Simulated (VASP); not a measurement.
Method: r2SCAN meta-GGA, VASP's PBE PAW potentials (set 64) (plane waves; VASP).

VASP input:

### INCAR
```
LCHARG  =  .FALSE.
LMAXMIX  =  6
ALGO  =  Normal
SIGMA  =  0.2   ! width (eV)
SYSTEM  =  Pt
ISIF  =  2
METAGGA  =  R2SCAN
ISMEAR  =  1   ! Methfessel-Paxton
NELM  =  100   ! most electronic steps
LMIXTAU  =  .TRUE.
LASPH  =  .TRUE.   ! aspherical one-centre terms
LREAL  =  .FALSE.   ! projection in real space or not
EDIFF  =  1E-6   ! SCF stop (eV)
LWAVE  =  .FALSE.
PREC  =  Accurate
ENCUT  =  300   ! plane-wave cut-off (eV)
```

### POSCAR
```
Pt
1
    0.0000000000     1.9297780000     1.9297780000
    1.9297780000     0.0000000000     1.9297780000
    1.9297780000     1.9297780000     0.0000000000
Pt
1
Direct
  0.0000000000   0.0000000000   0.0000000000
```

KPOINTS:
```
Automatic mesh
0
Gamma
10 10 10
0 0 0
```

POTCAR, in this order: Pt (PBE.64 set). Program: vasp_std.

The resulting files:

### OSZICAR
```
       N       E                     dE             d eps       ncg     rms          rms(c)
DAV:   1    -0.335896793145E+02   -0.33590E+02   -0.40407E+03  1118   0.649E+02
DAV:   2    -0.544481925708E+02   -0.20859E+02   -0.19645E+02   900   0.129E+02
DAV:   3    -0.545784911449E+02   -0.13030E+00   -0.13034E+00  1061   0.103E+01
DAV:   4    -0.545789437907E+02   -0.45265E-03   -0.45264E-03   903   0.560E-01
DAV:   5    -0.545789477635E+02   -0.39728E-05   -0.39730E-05  1028   0.490E-02    0.153E+01
DAV:   6    -0.509721547922E+02    0.36068E+01   -0.31490E+00   867   0.152E+01    0.733E+00
DAV:   7    -0.512853656676E+02   -0.31321E+00   -0.63453E-01   847   0.472E+00    0.511E+00
DAV:   8    -0.513949022615E+02   -0.10954E+00   -0.28064E-01   860   0.344E+00    0.988E-01
DAV:   9    -0.514297862412E+02   -0.34884E-01   -0.38400E-02   861   0.128E+00    0.796E-02
DAV:  10    -0.514306325671E+02   -0.84633E-03   -0.25716E-03   864   0.389E-01    0.122E-01
DAV:  11    -0.514315163386E+02   -0.88377E-03   -0.55120E-04   886   0.191E-01    0.146E-02
DAV:  12    -0.514314215694E+02    0.94769E-04   -0.88168E-05   872   0.778E-02    0.174E-02
DAV:  13    -0.514315004179E+02   -0.78849E-04   -0.70826E-06   872   0.275E-02    0.694E-03
DAV:  14    -0.514314837772E+02    0.16641E-04   -0.46880E-06   818   0.156E-02    0.284E-03
DAV:  15    -0.514314973057E+02   -0.13529E-04   -0.23751E-06   852   0.123E-02    0.198E-03
DAV:  16    -0.514314927002E+02    0.46055E-05   -0.20283E-07   425   0.348E-03    0.637E-04
DAV:  17    -0.514314958998E+02   -0.31995E-05   -0.82785E-08   426   0.209E-03    0.922E-05
DAV:  18    -0.514314953902E+02    0.50953E-06   -0.87790E-09   425   0.794E-04
   1 F= -.51431495E+02 E0= -.51433070E+02  d E =0.472445E-02
```

**OUTCAR**
```
------------------------ aborting loop because EDIFF is reached ----------------------------------------
  FORCE on cell =-STRESS in cart. coord.  units (eV):
  Direction    XX          YY          ZZ          XY          YZ          ZX
  --------------------------------------------------------------------------------------
  Total        1.8345728      1.8345728      1.8345728      0.0000000      0.0000000      0.0000000
  in kB      204.5000794    204.5000794    204.5000794      0.0000000      0.0000000      0.0000000
  external PRESSURE =     204.5000794 kB  Pullay stress =       0.0000000 kB
  volume of cell :       14.37
      direct lattice vectors                 reciprocal lattice vectors
     0.000000000  1.929778000  1.929778000    -0.259097160  0.259097160  0.259097160
     1.929778000  0.000000000  1.929778000     0.259097160 -0.259097160  0.259097160
     1.929778000  1.929778000  0.000000000     0.259097160  0.259097160 -0.259097160
 POSITION                                       TOTAL-FORCE (eV/Angst)
 -----------------------------------------------------------------------------------
      0.00000      0.00000      0.00000         0.000000      0.000000      0.000000
 -----------------------------------------------------------------------------------
    total drift:                                0.000000      0.000000     -0.000000
  FREE ENERGIE OF THE ION-ELECTRON SYSTEM (eV)
  ---------------------------------------------------
  free  energy   TOTEN  =       -51.4314953902 eV

  energy  without entropy=      -51.4362198427  energy(sigma->0) =      -51.43307021
```
(Selected blocks of OUTCAR.)

**OUTCAR**
```
 val. band max:       11.9336571517   @ k =   0.5000   0.5000   0.0000

 cond. band min:      12.0169094988   @ k =   0.5000   0.0000   0.0000


 Fermi energy:        11.9911533356

 k-point     1 :       0.0000    0.0000    0.0000
  band No.  band energies     occupation
      1       0.8936      2.00000
      2       7.7428      2.00000
      3       7.7428      2.00000
      4       7.7428      2.00000
      5      10.0960      2.00000
      6      10.0960      2.00000
      7      27.2952      0.00000
      8      32.7521      0.00000
      9      32.7521      0.00000

 k-point     2 :       0.1000    0.0000    0.0000
  band No.  band energies     occupation
      1       1.3270      2.00000
      2       7.5536      2.00000
      3       7.9101      2.00000
      4       7.9101      2.00000
      5      10.0088      2.00000
      6      10.0088      2.00000
      7      27.9680      0.00000
      8      30.9479      0.00000
      9      33.4323      0.00000

 k-point     3 :       0.2000    0.0000    0.0000
  band No.  band energies     occupation
      1       2.4588      2.00000
      2       7.2804      2.00000
      3       8.1588      2.00000
      4       8.1588      2.00000
      5      10.0501      2.00000
      6      10.0501      2.00000
      7      27.9523      0.00000
      8      29.2515      0.00000
      9      35.2641      0.00000

 k-point     4 :       0.3000    0.0000    0.0000
  band No.  band energies     occupation
      1       3.5594      2.00000
      2       7.8338      2.00000
      3       8.0276      2.00000
      4       8.0276      2.00000
      5      10.7190      2.00000
      6      10.7190      2.00000
      7      24.5219      0.00000
      8      28.7821      0.00000
      9      35.8775      0.00000

 k-point     5 :       0.4000    0.0000    0.0000
  band No.  band energies     occupation
      1       3.8613      2.00000
      2       7.7517      2.00000
      3       7.7517      2.00000
...
```

At this cut-off the stress carries a Pulay error, which pulls relaxed volumes low. Unless said otherwise, spin-orbit coupling is left out, though it shifts the bands of the heavy elements here.

The structure is fcc Pt from a computed database's entry, with the cell scaled to a compressed volume; how it stands against other phases isn't given here. The cell was not relaxed at this level, and the large positive pressure comes mainly from the compression. The run is one of a series of settings (GGA removed, LMIXTAU = .TRUE., METAGGA = R2SCAN against the base run), some of them coarse on purpose.
